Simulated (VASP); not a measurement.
# Na2TlO2 in VASP: further runs

One slab, Na2TlO2, is run at these levels: PBE; tasks: single point.

Everything below comes from runs of VASP 6.6.1. Logs are shortened: lines on timing, memory, paths and dates and some standing lists are left out, and cuts for length are marked.

**1. The structure**

The cell holds a slab with vacuum, 15 atoms: a = 7.075 Å, b = 3.419 Å, c = 21.974 Å, α = 90.00°, β = 90.00°, γ = 75.89°.

The cell was built by a generator and needn't be a form met in nature.

**2. Single point, PBE**

INCAR

```
PREC = Accurate
ENCUT = 520
EDIFF = 1E-6
ISMEAR = 1
SIGMA = 0.15
LREAL = Auto
LASPH = True
NELM = 100
ALGO = Fast
ISIF = 2
LWAVE = False
LCHARG = False
GGA = PE
NBANDS = 72
```

KPOINTS

```
Automatic mesh
0
Gamma
  2 4 1
```

POSCAR

```
Na2TlO2
1.0
    7.0753550000      0.0000000000      0.0000000000
    0.8335260000      3.3159120000      0.0000000000
    0.0000000000      0.0000000000     21.9735620000
Na O Tl
6 6 3
Direct
    0.4370353620      0.1911646027      0.1343297914
    0.5930006377      0.1999721344      0.2711108012
    0.7347917624      0.1296569390      0.4231308970
    0.6873544282      0.6627440656      0.0422752579
    0.7911511140      0.6312136752      0.1713206534
    0.9381961807      0.5953083194      0.3370749358
    0.7087909912      0.1504213622      0.0951117074
    0.8834192220      0.2648176429      0.2499764945
    0.0165163956      0.9987110635      0.4127027289
    0.3620784208      0.8938840958      0.0408756669
    0.4887354107      0.7464199894      0.2085142591
    0.6145816564      0.6529473641      0.3639158276
    0.0879629547      0.8799184056      0.0794762360
    0.1842082521      0.9043475822      0.2230872264
    0.3154284752      0.8398880911      0.3764037437
```

Potentials or basis: VASP PAW PBE potentials, release 64 (Na_pv, O, Tl_d).

Command:

```sh
cat potpaw_PBE.64/Na_pv/POTCAR potpaw_PBE.64/O/POTCAR potpaw_PBE.64/Tl_d/POTCAR > POTCAR
mpirun -np 1 vasp_std > vasp.out
```

OUTCAR:

```text
PREC = Accurate
   ENCUT = 520
   EDIFF = 1E-6
   ISMEAR = 1
   LREAL = Auto
   LASPH = True
   NELM = 100
   ISIF = 2
   GGA = PE

 ion  position               nearest neighbor table
   1  0.437  0.191  0.134-   7 2.08  11 2.20  14 2.97  13 3.16  13 3.20  14 3.29
   2  0.593  0.200  0.271-   8 2.17  11 2.29  11 2.32  14 3.45  15 3.45  15 3.45  14 3.45
   3  0.735  0.130  0.423-   9 1.95  12 2.21   6 2.78
   4  0.687  0.663  0.042-   7 2.07   7 2.08  10 2.24  13 3.21
   5  0.791  0.631  0.171-   8 2.14  11 2.23  13 3.17  14 3.34  14 3.44
   6  0.938  0.595  0.337-   8 2.30   9 2.31  12 2.33   3 2.78  15 3.11  15 3.34  14 3.36
   7  0.709  0.150  0.095-   4 2.07   4 2.08   1 2.08  13 2.64
   8  0.883  0.265  0.250-   5 2.14   2 2.17  14 2.26   6 2.30
   9  0.017  0.999  0.413-   3 1.95  15 2.20   6 2.31
  10  0.362  0.894  0.041-  13 2.13   4 2.24
  11  0.489  0.746  0.209-  14 2.11   1 2.20   5 2.23   2 2.29   2 2.32
  12  0.615  0.653  0.364-  15 2.07   3 2.21   6 2.33
  13  0.088  0.880  0.079-  10 2.13   7 2.64   1 3.16   5 3.17   1 3.20   4 3.21  14 3.23
  14  0.184  0.904  0.223-  11 2.11   8 2.26   1 2.97  13 3.23   1 3.29   5 3.34   6 3.36   5 3.44
                             2 3.45   2 3.45  15 3.49
  15  0.315  0.840  0.376-  12 2.07   9 2.20   6 3.11   6 3.34   2 3.45   2 3.45  14 3.49

  LATTYP: Found a simple monoclinic cell.
 ALAT       =     3.4190697542
 B/A-ratio  =     6.4267662199
 C/A-ratio  =     2.0672098728
 COS(beta)  =    -0.2397005171

  Lattice vectors:

 A1 = (   0.8335260000,   3.3159120000,   0.0000000000)
 A2 = (   0.0000000000,   0.0000000000,  21.9735620000)
 A3 = (   6.2418290000,  -3.3159120000,   0.0000000000)

Analysis of symmetry for initial positions (statically):
=====================================================================
 Subroutine PRICEL returns:
 Original cell was already a primitive cell.

 Routine SETGRP: Setting up the symmetry group for a
 simple monoclinic supercell.

 Subroutine GETGRP returns: Found  1 space group operations
 (whereof  1 operations were pure point group operations)
 out of a pool of  4 trial point group operations.

The static configuration has the point symmetry C_1 .

Analysis of symmetry for dynamics (positions and initial velocities):
=====================================================================
 Subroutine PRICEL returns:
 Original cell was already a primitive cell.

 Routine SETGRP: Setting up the symmetry group for a
 simple monoclinic supercell.

 Subroutine GETGRP returns: Found  1 space group operations
 (whereof  1 operations were pure point group operations)
 out of a pool of  4 trial point group operations.

The dynamic configuration has the point symmetry C_1 .

 Subroutine INISYM returns: Found  1 space group operations
 (whereof  1 operations are pure point group operations),
 and found     1 'primitive' translations

----------------------------------------------------------------------------------------

                                     Primitive cell

  volume of cell :     515.5273

  direct lattice vectors                    reciprocal lattice vectors
     7.075355000  0.000000000  0.000000000     0.141335664 -0.035527768  0.000000000
     0.833526000  3.315912000  0.000000000     0.000000000  0.301576158  0.000000000
     0.000000000  0.000000000 21.973562000     0.000000000  0.000000000  0.045509235

  length of vectors
     7.075355000  3.419069754 21.973562000     0.145732606  0.301576158  0.045509235

  position of ions in fractional coordinates (direct lattice)
     0.437035362  0.191164603  0.134329791
     0.593000638  0.199972134  0.271110801
     0.734791762  0.129656939  0.423130897
     0.687354428  0.662744066  0.042275258
     0.791151114  0.631213675  0.171320653
     0.938196181  0.595308319  0.337074936
     0.708790991  0.150421362  0.095111707
     0.883419222  0.264817643  0.249976494
     0.016516396  0.998711063  0.412702729
     0.362078421  0.893884096  0.040875667
     0.488735411  0.746419989  0.208514259
     0.614581656  0.652947364  0.363915828
     0.087962955  0.879918406  0.079476236
     0.184208252  0.904347582  0.223087226
     0.315428475  0.839888091  0.376403744

  ion indices of the primitive-cell ions
   primitive index   ion index
                 1           1
                 2           2
                 3           3
                 4           4
                 5           5
                 6           6
                 7           7
                 8           8
                 9           9
                10          10
                11          11
                12          12
                13          13
                14          14
                15          15

----------------------------------------------------------------------------------------

 KPOINTS: Automatic mesh

Automatic generation of k-mesh.
 Grid dimensions read from file:
 generate k-points for:    2    4    1

[... 86 lines left out ...]
 Free energy of the ion-electron system (eV)
  ---------------------------------------------------
  ext. energy  EPLUGINS =         0.00000000
  ---------------------------------------------------
  free energy    TOTEN  =       -54.58606981 eV

  energy without entropy =      -54.57705926  energy(sigma->0) =      -54.58306629

 E-fermi :  -0.7318     XC(G=0):  -4.9446

 val. band max:       -0.7473090839   @ k =   0.5000   0.2500   0.0000
 cond. band min:      -0.7050355489   @ k =   0.5000   0.0000   0.0000
 fundamental gap:      0.0422735351
 Fermi energy:        -0.7318301502

 k-point     1 :       0.0000    0.0000    0.0000
  band No.  band energies     occupation
      1     -23.8737      2.00000
      2     -23.7570      2.00000
      3     -23.7127      2.00000
      4     -23.2373      2.00000
      5     -23.1467      2.00000
      6     -23.0893      2.00000
[... 62 lines left out ...]
     69       4.8617      0.00000
     70       5.3010      0.00000

 k-point     2 :       0.5000    0.0000    0.0000
  band No.  band energies     occupation
      1     -23.8737      2.00000
      2     -23.7579      2.00000
      3     -23.7127      2.00000
      4     -23.2377      2.00000
      5     -23.1467      2.00000
      6     -23.0894      2.00000
[... 62 lines left out ...]
     69       4.1038      0.00000
     70       5.0573      0.00000

 k-point     3 :       0.0000    0.2500    0.0000
  band No.  band energies     occupation
      1     -23.8701      2.00000
      2     -23.7608      2.00000
      3     -23.7363      2.00000
      4     -23.2334      2.00000
      5     -23.1647      2.00000
      6     -23.0909      2.00000
[... 62 lines left out ...]
     69       4.5771      0.00000
     70       5.4302      0.00000

 k-point     4 :       0.5000    0.2500    0.0000
  band No.  band energies     occupation
      1     -23.8701      2.00000
      2     -23.7613      2.00000
      3     -23.7363      2.00000
      4     -23.2337      2.00000
      5     -23.1648      2.00000
      6     -23.0910      2.00000
[... 62 lines left out ...]
     69       4.1321      0.00000
     70       4.7266      0.00000

 k-point     5 :       0.0000    0.5000    0.0000
  band No.  band energies     occupation
      1     -23.8668      2.00000
      2     -23.7904      2.00000
      3     -23.7333      2.00000
      4     -23.2302      2.00000
      5     -23.1882      2.00000
      6     -23.0864      2.00000
[... 62 lines left out ...]
     69       5.2967      0.00000
     70       5.8146      0.00000

 k-point     6 :       0.5000    0.5000    0.0000
  band No.  band energies     occupation
      1     -23.8666      2.00000
      2     -23.7906      2.00000
      3     -23.7331      2.00000
      4     -23.2303      2.00000
      5     -23.1883      2.00000
      6     -23.0866      2.00000
[... 62 lines left out ...]
     69       5.3525      0.00000
     70       5.4888      0.00000
 [bands above 70 left out]

------------------------ aborting loop because EDIFF is reached ----------------------------------------

  FORCE on cell =-STRESS in cart. coord.  units (eV):
  Direction    XX          YY          ZZ          XY          YZ          ZX
  --------------------------------------------------------------------------------------
  -------------------------------------------------------------------------------------
  Total        6.1584482      8.6751430      3.8847895      1.6325185     -1.8149094      1.2588525
  in kB       19.1394821     26.9609711     12.0733107      5.0736091     -5.6404509      3.9123142
  external PRESSURE =      19.3912546 kB  Pullay stress =       0.0000000 kB

 VOLUME and BASIS-vectors are now :
 -----------------------------------------------------------------------------
  energy-cutoff  :      520.00
  volume of cell :      515.53
      direct lattice vectors                 reciprocal lattice vectors
     7.075355000  0.000000000  0.000000000     0.141335664 -0.035527768  0.000000000
     0.833526000  3.315912000  0.000000000     0.000000000  0.301576158  0.000000000
     0.000000000  0.000000000 21.973562000     0.000000000  0.000000000  0.045509235

 POSITION                                       TOTAL-FORCE (eV/Angst)
 -----------------------------------------------------------------------------------
      3.25152      0.63389      2.95170         0.129380      0.603759     -0.602377
      4.36237      0.66309      5.95727        -0.038522     -0.084227      0.349616
      5.30698      0.42993      9.29769        -1.414977      0.127752      0.384607
      5.41569      2.19760      0.92894        -0.823026     -0.003366     -1.200932
      6.12381      2.09305      3.76452        -0.127783      0.201689     -0.496466
      7.13428      1.97399      7.40674        -0.265772     -0.247577     -0.176612
      5.14033      0.49878      2.08994         2.617514     -0.503068      0.440073
      6.47124      0.87811      5.49287         1.696744     -1.141125      0.251319
      0.94931      3.31164      9.06855         2.786596     -0.513580     -0.821759
      3.30691      2.96404      0.89818        -1.204569      0.414995      0.563729
      4.08014      2.47506      4.58180        -0.530735     -0.025370      0.342426
      4.89263      2.16512      7.99653         0.228276      0.295199      0.396401
      1.35580      2.91773      1.74638         0.109836     -0.047072     -0.227382
      2.05714      2.99874      4.90202        -1.508456      0.412262      0.535112
      2.93184      2.78499      8.27093        -1.654506      0.509727      0.262245
 -----------------------------------------------------------------------------------
    total drift:                                0.002893      0.000201     -0.000840

  FREE ENERGIE OF THE ION-ELECTRON SYSTEM (eV)
  ---------------------------------------------------
  free  energy   TOTEN  =       -54.5860698077 eV

  energy  without entropy=      -54.5770592628  energy(sigma->0) =      -54.58306629
```

Wall time 11 min (1 thread of Intel Xeon Platinum 8488C (Sapphire Rapids), shared host); peak memory 0.61 GiB.

What came out:

- Free energy: -54.5861 eV
- Largest force: 2.950 eV/Å
- Band gap on the k mesh: none (metal or under the smearing width)

Forces in eV/Å, atoms in the order of the input:
```
Na   0.129  0.604 -0.602
Na  -0.039 -0.084  0.350
Na  -1.415  0.128  0.385
Na  -0.823 -0.003 -1.201
Na  -0.128  0.202 -0.496
Na  -0.266 -0.248 -0.177
O    2.618 -0.503  0.440
O    1.697 -1.141  0.251
O    2.787 -0.514 -0.822
O   -1.205  0.415  0.564
O   -0.531 -0.025  0.342
O    0.228  0.295  0.396
Tl   0.110 -0.047 -0.227
Tl  -1.508  0.412  0.535
Tl  -1.655  0.510  0.262
```

Levels at points of the mesh, in eV from the Fermi level:
```csv
k point,band 54,band 55,band 56,band 57,band 58,band 59,band 60,band 61,band 62,band 63
"(0.00, 0.00, 0.00)",-0.95,-0.86,-0.56,-0.54,-0.35,-0.15,0.15,0.52,1.87,2.93
"(0.50, 0.00, 0.00)",-0.94,-0.83,-0.58,-0.29,-0.15,0.03,0.47,0.88,1.93,2.52
"(0.00, 0.50, 0.00)",-1.35,-1.23,-0.88,-0.72,-0.19,0.24,0.56,0.81,1.02,1.79
"(0.50, 0.50, 0.00)",-1.43,-1.32,-1.01,-0.68,-0.14,0.28,0.46,0.71,1.00,1.68
```

Caveat: the k mesh is coarse (spacing up to 0.47 Å⁻¹), so the values aren't converged; an odd number of electrons without spin polarisation forces a metal; a magnetic or distorted state may lie lower. Spin-orbit coupling is left out, which matters for the levels of Tl.

**3. Single point, PBE**

INCAR

```
SYSTEM = Na2TlO2
PREC     = Accurate       ! precision mode
ENCUT    = 520            ! plane-wave cutoff, eV
EDIFF    = 1E-7           ! SCF threshold, eV
ISMEAR   = 1              ! smearing method
SIGMA    = 0.15           ! smearing width, eV
LREAL    = Auto         
LASPH    = .True.         ! aspherical terms in the spheres
NELM     = 100            ! most SCF steps
ALGO     = Fast           ! electronic algorithm
ISIF     = 2              ! what is computed and relaxed
LWAVE    = .False.        ! write WAVECAR
LCHARG   = .True.         ! write CHGCAR
GGA      = PE             ! functional
LELF     = .True.         ! ELF
LVHAR    = .True.       
NBANDS   = 72             ! bands
```

KPOINTS

```
regular mesh
0
Gamma
  2 4 1
  0 0 0
```

POSCAR

```
Na2TlO2
1.0
    7.0753550000      0.0000000000      0.0000000000
    0.8335260000      3.3159120000      0.0000000000
    0.0000000000      0.0000000000     21.9735620000
Na O Tl
6 6 3
Direct
    0.4300496160      0.2836519787      0.1294137018
    0.5913961757      0.2224299077      0.2755337983
    0.7199877474      0.1357391270      0.4347326119
    0.6370211424      0.7191128715      0.0234490430
    0.8228916227      0.6042530682      0.1633689158
    0.9181339339      0.6363742464      0.3418031633
    0.8222235439      0.1961384982      0.0918244844
    0.9506511000      0.3101882680      0.2624881665
    0.0342924656      1.0144310223      0.4230888920
    0.3396038763      0.9939018285      0.0311966717
    0.4878497615      0.7420845306      0.2152991399
    0.6264753352      0.6704825098      0.3740414959
    0.1037544478      0.8597073746      0.0835291065
    0.1571877879      0.8985485743      0.2197934955
    0.3153611157      0.8648094401      0.3778036988
```

Potentials or basis: VASP PAW PBE potentials, release 64 (Na_pv, O, Tl_d).

Command:

```sh
cat potpaw_PBE.64/Na_pv/POTCAR potpaw_PBE.64/O/POTCAR potpaw_PBE.64/Tl_d/POTCAR > POTCAR
mpirun -np 1 vasp_std > vasp.out
```

Run time: 10 min. Hardware: 1 thread of Intel Xeon Platinum 8488C (Sapphire Rapids), shared host; peak memory 0.61 GiB.

It converged, with:

```yaml
Free_energy: -55.3350 eV
Largest_force: 2.546 eV/Å
Band_gap_on_the_k_mesh: none (metal or under the smearing width)
```

Forces in eV/Å, atoms in the order of the input:
```
Na   0.890 -0.378  0.249
Na   0.245 -0.194  0.180
Na   0.161 -0.054  0.128
Na   0.606 -0.332  0.227
Na  -0.772  0.606  0.860
Na   0.526  0.251  0.987
O   -2.119  0.324 -0.999
O   -0.969  0.794 -0.164
O    1.047 -0.241 -0.837
O   -0.822  0.441  0.988
O   -0.461  0.549 -0.597
O   -0.645  0.268  0.310
Tl   1.706 -0.622 -1.076
Tl   1.731 -1.741 -0.673
Tl  -1.124  0.329  0.417
```

Levels at points of the mesh, in eV from the Fermi level:
```csv
k point,band 55,band 56,band 57,band 58,band 59,band 60,band 61,band 62
"(0.00, 0.00, 0.00)",-1.09,-0.93,-0.72,-0.62,-0.43,0.09,1.02,1.82
"(0.50, 0.00, 0.00)",-1.09,-0.85,-0.69,-0.60,-0.08,0.35,1.33,1.72
"(0.00, 0.50, 0.00)",-1.64,-1.29,-1.20,-0.48,0.47,0.66,0.80,1.31
"(0.50, 0.50, 0.00)",-1.63,-1.30,-1.22,-0.41,0.42,0.57,0.78,1.31
```

Caveat: the k mesh is coarse (spacing up to 0.47 Å⁻¹), so the values aren't converged; an odd number of electrons without spin polarisation forces a metal; a magnetic or distorted state may lie lower. Spin-orbit coupling is left out, which matters for the levels of Tl.

**4. Single point, PBE**

INCAR

```
ALGO = Fast
EDIFF = 1E-6
ENCUT = 520
GGA = PE
ISIF = 2
ISMEAR = 1
LASPH = T
LCHARG = F
LREAL = Auto
LWAVE = F
NBANDS = 72
NELM = 100
PREC = Accurate
SIGMA = 0.15
```

KPOINTS

```
k-points
0
Gamma
  2 4 1
```

POSCAR

```
Na2TlO2
1.0
    7.0753550000      0.0000000000      0.0000000000
    0.8335260000      3.3159120000      0.0000000000
    0.0000000000      0.0000000000     21.9735620000
Na O Tl
6 6 3
Direct
    0.4829967966      0.3329376654      0.1371259698
    0.6151554299      0.2424038997      0.2817644222
    0.7196527867      0.1323234754      0.4352821814
    0.5960818093      0.7722273691      0.0203374856
    0.7837157990      0.6334109590      0.1661574942
    0.9301469167      0.6600950206      0.3604814276
    0.7544935865      0.2793602484      0.0804516810
    0.9599705343      0.4206091718      0.2639855113
    0.0459282318      1.0751331760      0.4127060510
    0.2923018465      1.1652745911      0.0471183052
    0.4587868536      0.8786590235      0.2118694730
    0.6114224395      0.7002387277      0.3882269065
    0.1164804929      0.8286965999      0.0838267824
    0.1384092743      0.8676888892      0.2182711660
    0.3127815377      0.8861770156      0.3790513345
```

Command:

```sh
cat potpaw_PBE.64/Na_pv/POTCAR potpaw_PBE.64/O/POTCAR potpaw_PBE.64/Tl_d/POTCAR > POTCAR
mpirun -np 1 vasp_std > vasp.out
```

Wall time 12 min (1 thread of Intel Xeon Platinum 8488C (Sapphire Rapids), shared host); peak memory 0.6 GiB.

Results (log left out):

| Item | Value |
| --- | --- |
| Free energy | -56.1737 eV |
| Largest force | 2.041 eV/Å |
| Band gap on the k mesh | none (metal or under the smearing width) |

Forces in eV/Å, atoms in the order of the input:
```
Na  -0.439 -0.138 -0.058
Na  -0.085  0.244 -0.308
Na   0.501  0.498  0.857
Na   0.279  0.306  0.401
Na   0.105  0.127 -0.137
Na  -0.171 -0.822 -0.783
O    0.508 -0.948  0.105
O   -0.072  0.165 -0.294
O   -1.209  0.794  1.045
O    1.017  1.151 -0.443
O    0.232 -0.430  0.418
O    0.432 -0.410 -0.266
Tl  -2.020 -0.273  0.091
Tl   0.432 -0.104  0.147
Tl   0.491 -0.161 -0.775
```

Levels at points of the mesh, in eV from the Fermi level:
| k point | band 55 | band 56 | band 57 | band 58 | band 59 | band 60 | band 61 | band 62 |
| --- | --- | --- | --- | --- | --- | --- | --- | --- |
| (0.00, 0.00, 0.00) | -1.24 | -0.88 | -0.80 | -0.51 | -0.11 | 0.03 | 1.16 | 1.95 |
| (0.50, 0.00, 0.00) | -1.12 | -0.80 | -0.53 | -0.12 | -0.01 | 0.41 | 1.42 | 1.81 |
| (0.00, 0.50, 0.00) | -1.37 | -0.96 | -0.79 | -0.47 | 0.38 | 0.92 | 1.23 | 2.50 |
| (0.50, 0.50, 0.00) | -1.39 | -1.08 | -0.87 | -0.39 | 0.31 | 0.77 | 1.27 | 2.41 |

Caveat: the k mesh is coarse (spacing up to 0.47 Å⁻¹), so the values aren't converged; an odd number of electrons without spin polarisation forces a metal; a magnetic or distorted state may lie lower. Spin-orbit coupling is left out, which matters for the levels of Tl.
